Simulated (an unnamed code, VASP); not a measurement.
## Ni2SeS: VASP beside the unnamed code

Wanted: the spread between two codes on one cell, functional and k mesh. The cell is invented: As first built, before any earlier steps moved the atoms (in the runner's words): it takes the MgS structure with some of its atoms replaced by other elements, volume scaled by an estimate. It may not be a known or stable phase. The cell is taken from a series of VASP runs on this material, whose earlier steps may have relaxed, scaled or displaced it; both programs get it as it stands.

Main program and level: unnamed code; plane waves, with VASP 6.6.1 beside it; band structure at revPBE with D4, band structure at r2SCAN and single point at revPBE with D4.

## Step 1: Set-up

The structure is tetragonal, space group P4/mmm (No. 123). Conventional cell: a = 3.398 Å, b = 3.398 Å, c = 4.754 Å, α = 90.00°, β = 90.00°, γ = 90.00°. Se has 6 Ni at 2.38 to 2.40 Å nearest. Ni has 2 Se at 2.38 Å and 4 S at 2.40 Å nearest. Nearest to Ni lie 2 S at 2.38 Å and 4 Se at 2.40 Å. Nearest to S lie 6 Ni at 2.38 to 2.40 Å. As first built, before any earlier steps moved the atoms (in the runner's words): sites of the MgS structure (space group 225) filled with other elements, volume scaled by an estimate. Farther neighbours and most contacts between anions are not listed.

## Step 2: unnamed code: band structure, revPBE with D4

The unnamed code runs on its default PAW (the set named soft_2) files.

With cell and atoms fixed, the geometry can't cause a difference; cores, projectors, grids and the points listed under the comparison can.

Contents of input.yaml:

```yaml
crystal:
  lattice:
    - [3.3978552123, 0.0, 0.0]
    - [0.0, 3.3978552123, 0.0]
    - [0.0, 0.0, 4.7540606847]
  atoms:
    - { symbol: Se, position: [0.5, 0.5, 0.0], spin: 0.013 }
    - { symbol: Ni, position: [0.5, 0.5, 0.5], spin: 0.026 }
    - { symbol: Ni, position: [0.0, 0.0, 0.0], spin: 0.066 }
    - { symbol: S, position: [0.0, 0.0, 0.5], spin: 0.007 }
hamiltonian:
  xc: revpbe
  pseudopotentials: { kind: paw }
  dispersion: d4
magnetization:
  spin_polarized: true
kpoints:
  mp_grid: { grid: [6, 6, 4] }
  band_path:
    path:
      - [0.0, 0.0, 0.0]
      - [0.0, 0.13333, 0.0]
      - [0.0, 0.3, 0.0]
      - [0.0, 0.46667, 0.0]
      - [0.1, 0.5, 0.0]
      - [0.26667, 0.5, 0.0]
      - [0.43333, 0.5, 0.0]
      - [0.43333, 0.43333, 0.0]
      - [0.26667, 0.26667, 0.0]
      - [0.1, 0.1, 0.0]
      - [0.0, 0.0, 0.03333]
      - [0.0, 0.0, 0.2]
      - [0.0, 0.0, 0.36667]
      - [0.0, 0.0, 0.5]
      - [0.0, 0.16667, 0.5]
      - [0.0, 0.3, 0.5]
      - [0.0, 0.46667, 0.5]
      - [0.1, 0.5, 0.5]
      - [0.26667, 0.5, 0.5]
      - [0.43333, 0.5, 0.5]
      - [0.43333, 0.43333, 0.5]
      - [0.26667, 0.26667, 0.5]
      - [0.1, 0.1, 0.5]
      - [0.0, 0.5, 0.03333]
      - [0.0, 0.5, 0.2]
      - [0.0, 0.5, 0.36667]
      - [0.5, 0.5, 0.0]
      - [0.5, 0.5, 0.16667]
      - [0.5, 0.5, 0.33333]
      - [0.5, 0.5, 0.5]
    npoints: 1
scf:
  occupations: { method: gaussian, width: 0.05 }
  n_extra_bands: 10
output:
  forces: true
  stress: true
  eigenvalues: true
```

Launch:

```console
dft run input.yaml --threads 2 --pin off --max-ram 4608MiB --backend cpu --events-out ev --progress --plain --runs-dir out
```

Numbers of over 12 decimals in the logs are rounded to 6 here.

Log:

```text
scf.n_extra_bands = 10 over 29 filled bands (N_el = 58.0): the run solves 39 bands
Engine: dft, aarch64-unknown-linux-gnu
Pseudopotentials: kind: paw
Pseudopotential: Se, paw, valence charge 16, recommended cutoff 420 eV (normal), Se.paw
Pseudopotential: Ni, paw, valence charge 18, recommended cutoff 420 eV (normal), Ni.paw
Pseudopotential: S, paw, valence charge 6, recommended cutoff 420 eV (normal), S.paw
Functional definition: revPBE
  parameter kappa = 1.245
  parameter beta = 0.066725
  exchange = pbe_x(kappa = kappa, mu = beta*pi^2/3)
  correlation = pbe_c(beta = beta)
Crystal: 4 atoms, lattice volume = 54.888 Å³
Basis set: ecut = 420 eV, 1059 PW (Γ), exchange–correlation on 48×48×64 points (8 copies of the dense FFT grid, shifted against one another)
Bands: 39, of which v1, the nominal top of the filled ones, is band 29 counted from 1 (28 counted from 0)
Symmetry: 16 space group operations
Space group: P4/mmm (ITA 123), of the structure as read, at distance tolerance 3.8e-5 Å
Magnetic group: BNS 123.339 (UNI 999), of the structure as read, at distance tolerance 3.8e-5 Å
k-points: 30 of 144
Non-local potential: Se, projectors of the file, l = 0: 2, l = 1: 2, l = 2: 3, l = 3: 1
Non-local potential: Ni, projectors of the file, l = 0: 3, l = 1: 2, l = 2: 3, l = 3: 1
Non-local potential: S, projectors of the file, l = 0: 2, l = 1: 2, l = 2: 2
PAW form: soft (Blöchl's): semilocal exchange-correlation on the pseudo side does not see the compensation charge
PAW frozen core: Se, regenerated for the run's functional, and the local potential with it (the file was generated under x = pbe(κ = 0.804, μ = 0.219515), c = pbe(β = 0.066725))
PAW frozen core: Ni, regenerated for the run's functional, and the local potential with it (the file was generated under x = pbe(κ = 0.804, μ = 0.219515), c = pbe(β = 0.066725))
PAW frozen core: S, regenerated for the run's functional, and the local potential with it (the file was generated under x = pbe(κ = 0.804, μ = 0.219515), c = pbe(β = 0.066725))
PAW one-centre angular grid: Se, 590 points (default); XC on 64 Gauss nodes
PAW one-centre angular grid: Ni, 590 points (default); XC on 64 Gauss nodes
PAW one-centre angular grid: S, 110 points (default); XC on 64 Gauss nodes
Initial density: superposition of atomic densities (chi_scale 0.1, normalization cell)
Starting moments: Σ|m| = 0.112 μB on 4 of 4 sites
Initial wavefunctions: pseudopotential atomic-orbital guess
Functional: x = revpbe(κ = 1.245, μ = 0.219515), c = pbe(β = 0.066725)
iter 1 solved again at ethr=1.93e-3 eV; its pass at ethr=3.10e-3 eV (dr2=1.12e0 eV) is discarded
SCF iter   1: F=—  HF=-18063.383582 eV  |F-HF|=—  |Δ(HF+E_count)|=         —  Δρ=3.21e-2 (↑2.84e-2 ↓3.21e-2)  dr2=1.11e0  dr2_m=3.63e-3  M=0.040 μB ∫|m|=0.040 μB  β_m=0.30  ethr=1.93e-3  ⟨swp⟩=1.5  Hψ=11444  notcnv=0
Mixer restart at iter 1: flushing history
preconditioner: auto → Kerker (q_TF=auto, 2.753 Å⁻¹)  [metal: Δε(μ)=0.048 eV  Ē_g=10.366 eV  σ=0.050 eV  W_gap=0.42  n_scr=20 (ndim 8)  ℏωp=28.4 eV  f_vac=0.000  D(μ)=3.11/eV (n_scr^D=28)]
spin=Collinear: Kerker preconditioning applied to the charge; magnetization (m = ρ↑ − ρ↓) channel mixes plain (no charge-response kernel on spin).
SCF iter   2: F=—  HF=-18065.556047 eV  |F-HF|=—  |Δ(HF+E_count)|=    2.17e0  Δρ=2.24e-2 (↑2.03e-2 ↓2.24e-2)  dr2=6.45e-1  dr2_m=1.18e-3  M=0.052 μB ∫|m|=0.052 μB  β_m=0.65  ethr=1.91e-3  ⟨swp⟩=2.5  Hψ=3403  notcnv=0
SCF iter   3: F=—  HF=-18068.421368 eV  |F-HF|=—  |Δ(HF+E_count)|=    2.87e0  Δρ=1.55e-2 (↑1.55e-2 ↓1.50e-2)  dr2=4.66e-1  dr2_m=5.09e-5  M=0.078 μB ∫|m|=0.078 μB  β_m=0.67  ethr=1.11e-3  ⟨swp⟩=2.6  Hψ=3676  notcnv=0  defer=240
SCF iter   4: F=—  HF=-18068.238646 eV  |F-HF|=—  |Δ(HF+E_count)|=   1.83e-1  Δρ=1.23e-2 (↑1.22e-2 ↓1.23e-2)  dr2=1.44e-1  dr2_m=6.46e-5  M=0.082 μB ∫|m|=0.082 μB  β_m=0.65  ethr=8.03e-4  ⟨swp⟩=2.9  Hψ=4359  notcnv=0  defer=240
SCF iter   5: F=—  HF=-18068.373815 eV  |F-HF|=—  |Δ(HF+E_count)|=   1.35e-1  Δρ=7.05e-3 (↑6.46e-3 ↓7.05e-3)  dr2=4.77e-2  dr2_m=7.36e-5  M=0.086 μB ∫|m|=0.087 μB  β_m=0.82  ethr=2.47e-4  ⟨swp⟩=2.3  Hψ=3638  notcnv=0  defer=240
SCF iter   6: F=—  HF=-18068.405889 eV  |F-HF|=—  |Δ(HF+E_count)|=   3.21e-2  Δρ=4.39e-3 (↑4.39e-3 ↓4.17e-3)  dr2=2.75e-2  dr2_m=2.42e-5  M=0.085 μB ∫|m|=0.086 μB  β_m=0.67  ethr=8.22e-5  ⟨swp⟩=2.4  Hψ=4371  notcnv=0  defer=240
SCF iter   7: F=—  HF=-18068.403964 eV  |F-HF|=—  |Δ(HF+E_count)|=   1.92e-3  Δρ=9.04e-4 (↑7.62e-4 ↓9.04e-4)  dr2=1.20e-3  dr2_m=6.77e-5  M=0.095 μB ∫|m|=0.095 μB  β_m=0.83  ethr=4.75e-5  ⟨swp⟩=2.0  Hψ=3425  notcnv=0  defer=240
SCF iter   8: F=—  HF=-18068.404259 eV  |F-HF|=—  |Δ(HF+E_count)|=   2.95e-4  Δρ=6.03e-4 (↑6.03e-4 ↓2.74e-4)  dr2=2.80e-4  dr2_m=4.75e-5  M=0.104 μB ∫|m|=0.104 μB  β_m=0.81  ethr=2.07e-6  ⟨swp⟩=2.0  Hψ=3703  notcnv=0  defer=240
SCF iter   9: F=—  HF=-18068.404219 eV  |F-HF|=—  |Δ(HF+E_count)|=   4.00e-5  Δρ=5.12e-4 (↑5.12e-4 ↓2.40e-4)  dr2=1.61e-4  dr2_m=2.96e-5  M=0.112 μB ∫|m|=0.113 μB  β_m=0.91  ethr=4.83e-7  ⟨swp⟩=2.0  Hψ=3534  notcnv=0  defer=240
SCF iter  10: F=—  HF=-18068.404253 eV  |F-HF|=—  |Δ(HF+E_count)|=   3.43e-5  Δρ=2.54e-4 (↑2.24e-4 ↓2.54e-4)  dr2=2.33e-5  dr2_m=2.42e-5  M=0.118 μB ∫|m|=0.119 μB  β_m=0.95  ethr=2.77e-7  ⟨swp⟩=2.0  Hψ=2819  notcnv=0  defer=240
SCF iter  11: F=—  HF=-18068.404287 eV  |F-HF|=—  |Δ(HF+E_count)|=   3.38e-5  Δρ=1.28e-4 (↑1.28e-4 ↓3.83e-5)  dr2=9.64e-6  dr2_m=2.14e-6  M=0.124 μB ∫|m|=0.125 μB  β_m=0.98  ethr=4.02e-8  ⟨swp⟩=2.2  Hψ=3333  notcnv=0  defer=240
SCF iter  12: F=—  HF=-18068.404288 eV  |F-HF|=—  |Δ(HF+E_count)|=   4.16e-7  Δρ=9.88e-5 (↑9.07e-5 ↓9.88e-5)  dr2=1.46e-5  dr2_m=1.28e-7  M=0.126 μB ∫|m|=0.127 μB  β_m=0.98  ethr=1.66e-8  ⟨swp⟩=2.0  Hψ=3574  notcnv=0  defer=240
SCF iter  13: F=—  HF=-18068.404287 eV  |F-HF|=—  |Δ(HF+E_count)|=   1.69e-7  Δρ=2.43e-5 (↑1.39e-5 ↓2.43e-5)  dr2=4.04e-7  dr2_m=1.29e-7  M=0.126 μB ∫|m|=0.127 μB  β_m=0.99  ethr=1.66e-8  ⟨swp⟩=2.0  Hψ=2817  notcnv=0  defer=240
SCF iter  14: F=—  HF=-18068.404288 eV  |F-HF|=—  |Δ(HF+E_count)|=   2.24e-7  Δρ=2.19e-5 (↑2.19e-5 ↓1.87e-5)  dr2=6.73e-7  dr2_m=1.96e-9  M=0.127 μB ∫|m|=0.128 μB  β_m=0.99  ethr=6.97e-10  ⟨swp⟩=2.2  Hψ=3828  notcnv=0  defer=240
SCF iter  15: F=—  HF=-18068.404288 eV  |F-HF|=—  |Δ(HF+E_count)|=   8.55e-8  Δρ=8.65e-6 (↑8.65e-6 ↓5.77e-6)  dr2=8.78e-8  dr2_m=1.23e-9  M=0.127 μB ∫|m|=0.128 μB  β_m=0.94  ethr=6.97e-10  ⟨swp⟩=2.0  Hψ=3941  notcnv=0  defer=240
SCF iter  16: F=—  HF=-18068.404288 eV  |F-HF|=—  |Δ(HF+E_count)|=   1.43e-8  Δρ=3.55e-6 (↑3.55e-6 ↓3.17e-6)  dr2=2.06e-8  dr2_m=2.20e-11  M=0.127 μB ∫|m|=0.128 μB  β_m=0.97  ethr=1.51e-10  ⟨swp⟩=2.3  Hψ=3423  notcnv=0  defer=240
SCF iter  17: F=-18068.404288 eV  HF=-18068.404288 eV  |F-HF|=2.44e-9  |Δ(HF+E_count)|=  1.49e-10  Δρ=1.19e-6 (↑1.19e-6 ↓1.07e-6)  dr2=3.06e-9  dr2_m=1.26e-11  M=0.127 μB ∫|m|=0.128 μB  ethr=3.55e-11  ⟨swp⟩=7.9  Hψ=10513  notcnv=0
SCF 1 converged in 17 iterations: F = -18068.404288 eV  dr2 = 3.06e-9
  greatest PAW one-centre occupation: 1.001 electrons in one spin orbital (limit 2), on the Ni atom at site 2 (counted from 0), in its partial waves of l = 1
NSCF: frozen V_eff on 30 k-points
SCF converged after 17 iterations
Magnetization: 0.1270 μB (29.0635 up, 28.9365 down)
Absolute magnetization: 0.1270 μB (∫|ρ↑−ρ↓|, with the PAW one-centre terms)
Spin contamination: 0.0007 ħ² per cell (⟨S²⟩ above its minimum at these occupations)
Per-site moments (μB) at R_I (Å): [(0.012008, 0.980525), (0.026811, 0.980525), (0.066473, 0.980525), (0.0075907, 0.980525)]
Free energy (F): -18068.404288 eV
Harris-Foulkes:  -18068.404288 eV  (|F-HF|=2.44e-9)
Internal energy: -18068.398740 eV  (E = F + TS)
E sigma→0 (E₀):  -18068.401514 eV
Entropy (-TS):   -0.005548 eV (-1.387 meV/atom)
Fermi energy:    14.581131 eV
--- Per-component energies (eV) ---
  E_band       = -950.854872
  E_kinetic    = 795.823871
  E_local      = -10407.496767  (includes V_loc(G=0)·N_el)
  E_nonlocal   = 717.593624
  E_hartree    = 4602.083641
  E_xc         = -371.437138
  E_vxc        = -404.805591  (∫ρ·V_xc dr)
  E_paw        = -5796.806369  (= ΣΔE_a)
  E_vpaw       = -856.137697  (= ΣTr[D̂ρ^β])
  E_aug_tail   = 0.000567  (compensation charges beyond the density's cutoff)
  E_ewald      = -7604.302629
  E_disp       = -3.569633  (pairwise vdW)
  E_core_change = -0.287908  (= ΣΔE_core)
  E_smearing   = -0.005548  (= −TS)
  E_closure    = 0.000000  (closes the sum)
  Σ components = -18068.404288   (vs F -18068.404288, Δ=0.00e0)
--- Forces (eV/Å), atoms counted from 1 ---
  atom   1  Se     0.00000000     0.00000000     0.00000000
  atom   2  Ni     0.00000000    -0.00000000     0.00000000
  atom   3  Ni     0.00000000     0.00000000     0.00000000
  atom   4  S     -0.00000000    -0.00000000     0.00000000
  max |Σ_I F_I| component: 6.23e-29 eV/Å
--- Stress (GPa, compression-positive) ---
        0.129772       0.000000       0.000000
        0.000000       0.129772       0.000000
        0.000000       0.000000       0.200558
  P = ⅓ Tr σ = 0.1534 GPa (1.534 kbar)
--- Band table (eV; the first three rows and the last of 60) ---
  k-point 0 ↑: bands = [... 25 lower, 13.2619, 13.2619, 13.6893, 13.7106, 13.7999, 13.7999, 16.2634, 19.4786, ... 6 higher]
  k-point 1 ↑: bands = [... 25 lower, 13.4570, 13.4570, 13.9814, 13.9814, 14.1486, 14.2580, 16.9166, 21.0277, ... 6 higher]
  k-point 2 ↑: bands = [... 25 lower, 13.7305, 13.7305, 14.0184, 14.0184, 14.4550, 14.4677, 19.6335, 19.7525, ... 6 higher]
  k-point 29 ↓: bands = [... 25 lower, 13.2849, 13.4138, 13.4429, 13.5502, 13.5663, 13.6833, 20.5246, 21.3302, ... 6 higher]
```

Run time: 17 s. Hardware: 2 threads of Arm Neoverse N1, shared host; peak memory 0.43 GiB; 32 s of CPU time.

(Continued in part 2 of 3.)

[Lines on the potential files, build, host, timing and source positions are cut from VASP's logs without a mark.]

[Logs are printed without paths, hosts, clocks, repeated set-up lines and the standing remarks that a program may print on its own settings, such as how far it seeks lower states.]

[Hosts, paths, dates, database ids (printed as entryN), source tags and the programs' standing remarks are cut or masked in the printed files.]
